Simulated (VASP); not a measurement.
These are LDA (Ceperley-Alder, Perdew-Zunger), VASP's LDA PAW potentials (set 64) (plane waves; VASP 6.6.1) values and carry that method's errors.

VASP ran on this input.

### KPOINTS
```
Automatic mesh
0
Gamma
9 9 9
0 0 0
```

INCAR:
```
SYSTEM = Be2C
PREC = Accurate
ENCUT = 620
EDIFF = 1E-6
NELM = 100
ALGO = Normal
LREAL = .FALSE.
LASPH = .TRUE.
ISMEAR = 0
SIGMA = 0.05
LWAVE = .FALSE.
LCHARG = .FALSE.
IBRION = 2
ISIF = 3
NSW = 40
EDIFFG = -0.02
PSTRESS = 450
```

### POSCAR
```
Be2C
1
   -0.0000000000     2.0260705870     2.0260705870
    2.0260705870     0.0000000000     2.0260705870
    2.0260705870     2.0260705870    -0.0000000000
Be C
2 1
Direct
  0.2500000000   0.2500000000   0.2500000000
  0.7500000000   0.7500000000   0.7500000000
  0.0000000000   0.0000000000   0.0000000000
```

POTCAR, in this order: Be C (LDA.64 set). Program: vasp_std.

What VASP printed:

OUTCAR:
```
 ion  position               nearest neighbor table
   1  0.250  0.250  0.250-   3 1.75   3 1.75   3 1.75   3 1.75   2 2.03   2 2.03   2 2.03   2 2.03
                             2 2.03   2 2.03
   2  0.750  0.750  0.750-   3 1.75   3 1.75   3 1.75   3 1.75   1 2.03   1 2.03   1 2.03   1 2.03
                             1 2.03   1 2.03
   3  0.000  0.000  0.000-   1 1.75   2 1.75   2 1.75   2 1.75   2 1.75   1 1.75   1 1.75   1 1.75
  LATTYP: Found a face centered cubic cell.
 ALAT       =     4.0521411740
 Subroutine PRICEL returns:
 Original cell was already a primitive cell.
 Subroutine GETGRP returns: Found 48 space group operations
The static configuration has the point symmetry O_h .
The dynamic configuration has the point symmetry O_h .
 Subroutine INISYM returns: Found 48 space group operations
 Subroutine IBZKPT returns following result:
 Found     35 irreducible k-points:

 Following reciprocal coordinates:
            Coordinates               Weight
  0.000000  0.000000  0.000000      1.000000
  0.111111  0.000000  0.000000      8.000000
  0.222222  0.000000  0.000000      8.000000
  0.333333  0.000000  0.000000      8.000000
  0.444444  0.000000  0.000000      8.000000
  0.111111  0.111111  0.000000      6.000000
  0.222222  0.111111  0.000000     24.000000
  0.333333  0.111111  0.000000     24.000000
  0.444444  0.111111  0.000000     24.000000
 -0.444444  0.111111  0.000000     24.000000
 -0.333333  0.111111  0.000000     24.000000
 -0.222222  0.111111  0.000000     24.000000
 -0.111111  0.111111  0.000000     12.000000
  0.222222  0.222222  0.000000      6.000000
  0.333333  0.222222  0.000000     24.000000
  0.444444  0.222222  0.000000     24.000000
 -0.444444  0.222222  0.000000     24.000000
 -0.333333  0.222222  0.000000     24.000000
 -0.222222  0.222222  0.000000     12.000000
  0.333333  0.333333  0.000000      6.000000
  0.444444  0.333333  0.000000     24.000000
...
```

File OSZICAR:
```
       N       E                     dE             d eps       ncg     rms          rms(c)
DAV:   1     0.867256584536E+01    0.86726E+01   -0.51302E+03   560   0.111E+03
DAV:   2    -0.202329249063E+02   -0.28905E+02   -0.26053E+02   864   0.140E+02
DAV:   3    -0.205652512897E+02   -0.33233E+00   -0.33233E+00   688   0.181E+01
DAV:   4    -0.205660486061E+02   -0.79732E-03   -0.79732E-03   872   0.868E-01
DAV:   5    -0.205660487351E+02   -0.12895E-06   -0.12895E-06   672   0.967E-03    0.622E+00
DAV:   6    -0.192227183624E+02    0.13433E+01   -0.44586E+00   568   0.127E+01    0.261E+00
DAV:   7    -0.190988403703E+02    0.12388E+00   -0.27538E-01   784   0.383E+00    0.142E+00
DAV:   8    -0.190739028305E+02    0.24938E-01   -0.17451E-02   568   0.134E+00    0.125E-01
DAV:   9    -0.190739157628E+02   -0.12932E-04   -0.80424E-05   808   0.105E-01    0.886E-02
DAV:  10    -0.190739186973E+02   -0.29345E-05   -0.13498E-05   648   0.373E-02    0.339E-03
DAV:  11    -0.190739183537E+02    0.34358E-06   -0.14734E-06   400   0.754E-03
   1 F= -.14401996E+02 E0= -.14401996E+02  d E =-.144020E+02
```

### OUTCAR
```
------------------------ aborting loop because EDIFF is reached ----------------------------------------
  FORCE on cell =-STRESS in cart. coord.  units (eV):
  Direction    XX          YY          ZZ          XY          YZ          ZX
  --------------------------------------------------------------------------------------
  Total        4.6666629      4.6666629      4.6666629     -0.0000000      0.0000000     -0.0000000
  in kB      449.4933862    449.4933862    449.4933862     -0.0000000      0.0000000     -0.0000000
  external PRESSURE =      -0.5066138 kB  Pullay stress =     450.0000000 kB
  volume of cell :       16.63
      direct lattice vectors                 reciprocal lattice vectors
     0.000000000  2.026070587  2.026070587    -0.246783110  0.246783110  0.246783110
     2.026070587  0.000000000  2.026070587     0.246783110 -0.246783110  0.246783110
     2.026070587  2.026070587  0.000000000     0.246783110  0.246783110 -0.246783110
  FREE ENERGIE OF THE ION-ELECTRON SYSTEM (eV)
  ---------------------------------------------------
  free  energy   TOTEN  =       -19.0739183537 eV

  energy  without entropy=      -19.0739183537  energy(sigma->0) =      -19.07391835
  enthalpy is  TOTEN    =       -14.4019957177 eV   P V=        4.6719226360

 reached required accuracy - stopping structural energy minimisation
```
(Selected blocks of OUTCAR.)

### OUTCAR
```
 val. band max:        9.6008741002   @ k =   0.0000   0.0000   0.0000

 cond. band min:      11.0265279199   @ k =   0.4444   0.4444   0.0000


 Fermi energy:         9.8246483142

 k-point     1 :       0.0000    0.0000    0.0000
  band No.  band energies     occupation
      1      -6.7535      2.00000
      2       9.6009      2.00000
      3       9.6009      2.00000
      4       9.6009      2.00000
      5      13.9789      0.00000
      6      13.9789      0.00000
      7      13.9789      0.00000
      8      18.8041      0.00000

 k-point     2 :       0.1111    0.0000    0.0000
  band No.  band energies     occupation
      1      -6.5382      2.00000
      2       7.8023      2.00000
      3       9.1471      2.00000
      4       9.1471      2.00000
      5      14.6248      0.00000
      6      14.6248      0.00000
      7      15.3445      0.00000
      8      18.9849      0.00000

 k-point     3 :       0.2222    0.0000    0.0000
  band No.  band energies     occupation
      1      -5.8972      2.00000
      2       4.8573      2.00000
      3       8.3636      2.00000
      4       8.3636      2.00000
      5      15.4902      0.00000
      6      15.4902      0.00000
      7      17.0799      0.00000
      8      19.4971      0.00000

 k-point     4 :       0.3333    0.0000    0.0000
  band No.  band energies     occupation
      1      -4.8658      2.00000
      2       2.0829      2.00000
      3       7.7591      2.00000
      4       7.7591      2.00000
      5      15.3666      0.00000
      6      15.3666      0.00000
      7      18.2791      0.00000
      8      20.1396      0.00000

 k-point     5 :       0.4444    0.0000    0.0000
  band No.  band energies     occupation
      1      -3.6788      2.00000
      2      -0.0161      2.00000
      3       7.4525      2.00000
      4       7.4525      2.00000
      5      14.9556      0.00000
      6      14.9556      0.00000
      7      18.9596      0.00000
...
```

The compound is Be2C in the antifluorite structure. It was relaxed first under an external pressure of 45 GPa.
